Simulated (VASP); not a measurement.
Set up this calculation in VASP 6.6.1, as the native input.

```
Task                   : relaxation of cell and atoms
Functional             : PBE
Potentials or basis    : VASP PAW PBE potentials, release 64 (Ti_sv, N, O)
Cutoff                 : 600 eV
k mesh                 : 10 × 10 × 10
Occupations            : methfessel-paxton, width 0.2 eV
Spin                   : no spin polarisation
Further INCAR settings : ALGO = Normal; EDIFF = 1e-06; IBRION = 2; EDIFFG = -0.005; NSW = 60; ISIF = 3
```

The structure of Ti3N3O (a cell with a defect) lies in POSCAR:

```
Ti3N3O
1.0
    4.2400000000      0.0000000000      0.0000000000
    0.0000000000      4.2400000000      0.0000000000
    0.0000000000      0.0000000000      4.2400000000
Ti N O
3 3 1
Direct
    0.0000000000      0.5000000000      0.5000000000
    0.5000000000      0.0000000000      0.5000000000
    0.5000000000      0.5000000000      0.0000000000
    0.5000000000      0.0000000000      0.0000000000
    0.0000000000      0.5000000000      0.0000000000
    0.0000000000      0.0000000000      0.5000000000
    0.5000000000      0.5000000000      0.5000000000
```

The cell was built by a generator and needn't be a form met in nature.

One way to write it, as run:

INCAR

```
PREC = Accurate ; ENCUT = 600
EDIFF = 1E-6 ; ISMEAR = 1
SIGMA = 0.2 ; LREAL = False
LASPH = True ; NELM = 100
ALGO = Normal ; ISIF = 3
LWAVE = False ; LCHARG = False
GGA = PE ; IBRION = 2
NSW = 60 ; EDIFFG = -0.005
KPAR = 4
```

KPOINTS

```
Automatic mesh
0
Gamma
  10 10 10
```

Potentials or basis: VASP PAW PBE potentials, release 64 (Ti_sv, N, O).

Run with:

```bash
$ cat potpaw_PBE.64/Ti_sv/POTCAR potpaw_PBE.64/N/POTCAR potpaw_PBE.64/O/POTCAR > POTCAR
$ mpirun -np 4 vasp_std > vasp.out
```

Results of the run:

```json
{
  "Relaxed volume": "10.23 Å³/atom",
  "Relaxed cell": "a = 4.152 Å, b = 4.152 Å, c = 4.152 Å, α = 90.00°, β = 90.00°, γ = 90.00°",
  "Space group after relaxing (to 0.05 Å)": "Pm-3m (No. 221)",
  "Energy gained by relaxing": "28.7 meV/atom",
  "Ionic steps": "4",
  "Pressure after relaxing": "0.1 GPa",
  "Band gap on the k mesh": "none (metal or under the smearing width)"
}
```

Caveat: an odd number of electrons without spin polarisation forces a metal; a magnetic or distorted state may lie lower; semilocal functionals often make such compounds metallic where correlation or magnetic order opens a gap, which also shifts bond lengths.

Run time: 120 s on 4 MPI ranks on Intel(R) Xeon(R) Platinum 8559C (Emerald Rapids) (shared host), peak memory 0.31 GiB a rank.
